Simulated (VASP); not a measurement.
Calculation: LDA (Ceperley-Alder, Perdew-Zunger), VASP's LDA PAW potentials (set 64) (plane waves; VASP).

VASP ran on this input.

KPOINTS:
```
kpoints
0
gamma
 4 4 7
```

**INCAR**
```
SYSTEM  =  WO3
PREC  =  Accurate; ENCUT  =  520; LREAL  =  .FALSE.
LASPH  =  .TRUE.
EDIFF  =  1E-7; NELM  =  100; ALGO  =  Normal
LMAXMIX  =  6
ISMEAR  =  -5
ISIF  =  2
LWAVE  =  .FALSE.; LCHARG  =  .TRUE.; LORBIT  =  11
NEDOS  =  601
LEFG  =  .TRUE.
```

File POSCAR:
```
WO3
1.0
  7.3713751795   0.0000000000   0.0000000000
 -3.6856875897   6.3837980648   0.0000000000
  0.0000000000   0.0000000000   3.7893515935
W O
3 9
Cart
  1.8428437949   3.1918990324   3.7893515935
 -1.8428437949   3.1918990324   3.7893515935
  3.6856875898   0.0000000000   3.7893515935
  0.0000000000   2.7412114906   0.0000000000
  3.6856875898   3.6425865742   3.7893515935
  4.9974163545   1.3706057453   0.0000000000
 -1.3117287647   5.0131923195   3.7893515935
  1.3117287641   5.0131923195   3.7893515935
  2.3739588257   1.3706057453   0.0000000000
 -1.8428437949   3.1918990324   1.8946757968
  3.6856875898   0.0000000000   1.8946757968
  1.8428437949   3.1918990324   1.8946757968
```

POTCAR, in this order: W_sv O (LDA.64 set). Program: vasp_std.

Output

**OUTCAR**
```
 ion  position               nearest neighbor table
   1  0.500  0.500  0.000-  12 1.89  12 1.89   8 1.90   9 1.90   4 1.90   5 1.90
   2  0.000  0.500  0.000-  10 1.89  10 1.89   6 1.90   7 1.90   4 1.90   5 1.90
   3  0.500  0.000  0.000-  11 1.89  11 1.89   8 1.90   9 1.90   6 1.90   7 1.90
   4  0.215  0.429  0.000-   2 1.90   1 1.90
   5  0.785  0.571  0.000-   2 1.90   1 1.90
   6  0.785  0.215  0.000-   2 1.90   3 1.90
   7  0.215  0.785  0.000-   2 1.90   3 1.90
   8  0.571  0.785  0.000-   1 1.90   3 1.90
   9  0.429  0.215  0.000-   1 1.90   3 1.90
  10  0.000  0.500  0.500-   2 1.89   2 1.89
  11  0.500  0.000  0.500-   3 1.89   3 1.89
  12  0.500  0.500  0.500-   1 1.89   1 1.89
  LATTYP: Found a hexagonal cell.
 ALAT       =     7.3713751795
 C/A-ratio  =     0.5140630481
 Subroutine PRICEL returns:
 Original cell was already a primitive cell.
 Subroutine GETGRP returns: Found 24 space group operations
The static configuration has the point symmetry D_6h.
The dynamic configuration has the point symmetry D_6h.
 Subroutine INISYM returns: Found 24 space group operations
 Subroutine IBZKPT returns following result:
 Found     16 irreducible k-points:

 Following reciprocal coordinates:
            Coordinates               Weight
  0.000000  0.000000  0.000000      1.000000
  0.250000  0.000000  0.000000      6.000000
  0.500000  0.000000  0.000000      3.000000
  0.250000  0.250000  0.000000      6.000000
  0.000000  0.000000  0.142857      2.000000
  0.250000  0.000000  0.142857     12.000000
  0.500000  0.000000  0.142857      6.000000
  0.250000  0.250000  0.142857     12.000000
  0.000000  0.000000  0.285714      2.000000
  0.250000  0.000000  0.285714     12.000000
  0.500000  0.000000  0.285714      6.000000
  0.250000  0.250000  0.285714     12.000000
  0.000000  0.000000  0.428571      2.000000
...
```

OSZICAR:
```
       N       E                     dE             d eps       ncg     rms          rms(c)
DAV:   1     0.110038228015E+04    0.11004E+04   -0.56113E+04  1952   0.172E+03
DAV:   2    -0.539243572267E+02   -0.11543E+04   -0.11145E+04  2111   0.503E+02
DAV:   3    -0.144206559869E+03   -0.90282E+02   -0.89402E+02  2173   0.146E+02
DAV:   4    -0.146266988033E+03   -0.20604E+01   -0.20547E+01  2056   0.237E+01
DAV:   5    -0.146313148710E+03   -0.46161E-01   -0.46060E-01  2071   0.350E+00    0.898E+01
DAV:   6    -0.120943261756E+03    0.25370E+02   -0.13779E+02  2046   0.625E+01    0.246E+01
DAV:   7    -0.119774767270E+03    0.11685E+01   -0.16080E+01  1939   0.203E+01    0.209E+01
DAV:   8    -0.119178451080E+03    0.59632E+00   -0.24855E+00  2150   0.100E+01    0.326E+00
DAV:   9    -0.119114863884E+03    0.63587E-01   -0.20215E-01  2164   0.282E+00    0.530E-01
DAV:  10    -0.119111813119E+03    0.30508E-02   -0.12619E-02  2290   0.644E-01    0.136E-01
DAV:  11    -0.119111830056E+03   -0.16937E-04   -0.10904E-03  2399   0.188E-01    0.616E-02
DAV:  12    -0.119111930197E+03   -0.10014E-03   -0.10465E-04  2044   0.601E-02    0.264E-02
DAV:  13    -0.119112024689E+03   -0.94492E-04   -0.36396E-05  1928   0.258E-02    0.924E-03
DAV:  14    -0.119112036547E+03   -0.11858E-04   -0.94573E-06  2133   0.123E-02    0.817E-03
DAV:  15    -0.119112038702E+03   -0.21550E-05   -0.33573E-06  2003   0.108E-02    0.202E-03
DAV:  16    -0.119112038776E+03   -0.73562E-07   -0.25168E-07  1654   0.270E-03
   1 F= -.11911204E+03 E0= -.11911204E+03  d E =0.000000E+00
```

### OUTCAR
```
------------------------ aborting loop because EDIFF is reached ----------------------------------------
  FORCE on cell =-STRESS in cart. coord.  units (eV):
  Direction    XX          YY          ZZ          XY          YZ          ZX
  --------------------------------------------------------------------------------------
  Total        0.1111337      0.1111337      0.0929630      0.0000000     -0.0000000      0.0000000
  in kB        0.9985364      0.9985364      0.8352724      0.0000000     -0.0000000      0.0000000
  external PRESSURE =       0.9441151 kB  Pullay stress =       0.0000000 kB
  volume of cell :      178.32
      direct lattice vectors                 reciprocal lattice vectors
     7.371375180  0.000000000  0.000000000     0.135659897  0.078323279  0.000000000
    -3.685687590  6.383798065  0.000000000     0.000000000  0.156646559  0.000000000
     0.000000000  0.000000000  3.789351594     0.000000000  0.000000000  0.263897391
  FREE ENERGIE OF THE ION-ELECTRON SYSTEM (eV)
  ---------------------------------------------------
  free  energy   TOTEN  =      -119.1120387758 eV

  energy  without entropy=     -119.1120387758  energy(sigma->0) =     -119.11203878

 total charge

# of ion       s       p       d       tot
------------------------------------------
    1        2.405   6.590   3.034  12.029
    2        2.405   6.590   3.034  12.029
    3        2.405   6.590   3.034  12.029
    4        1.564   3.494   0.000   5.057
    5        1.564   3.494   0.000   5.057
    6        1.564   3.494   0.000   5.057
    7        1.564   3.494   0.000   5.057
    8        1.564   3.494   0.000   5.057
    9        1.564   3.494   0.000   5.057
   10        1.562   3.503   0.000   5.065
   11        1.562   3.503   0.000   5.065
   12        1.562   3.503   0.000   5.065
--------------------------------------------------
tot         21.282  51.241   9.103  81.626

 Electric field gradients after diagonalization (V/A^2)
 (convention: |V_zz| > |V_xx| > |V_yy|)
----------------------------------------------------------------------
 ion       V_xx      V_yy      V_zz     asymmetry (V_yy - V_xx)/ V_zz
----------------------------------------------------------------------
   1     -83.137    -2.192    85.330       0.949
   2     -83.138    -2.193    85.331       0.949
   3     -83.137    -2.193    85.330       0.949
   4     -13.566    -3.712    17.278       0.570
   5     -13.566    -3.712    17.278       0.570
   6     -13.567    -3.712    17.279       0.570
   7     -13.567    -3.712    17.279       0.570
   8     -13.566    -3.712    17.279       0.570
   9     -13.566    -3.712    17.279       0.570
  10     -13.053    -7.251    20.304       0.286
  11     -13.053    -7.251    20.304       0.286
  12     -13.052    -7.251    20.303       0.286
```
(Selected blocks of OUTCAR.)

The structure comes from a computed database's WO3 entry (P6/mmm); how it stands against other phases isn't given here. It was relaxed first.
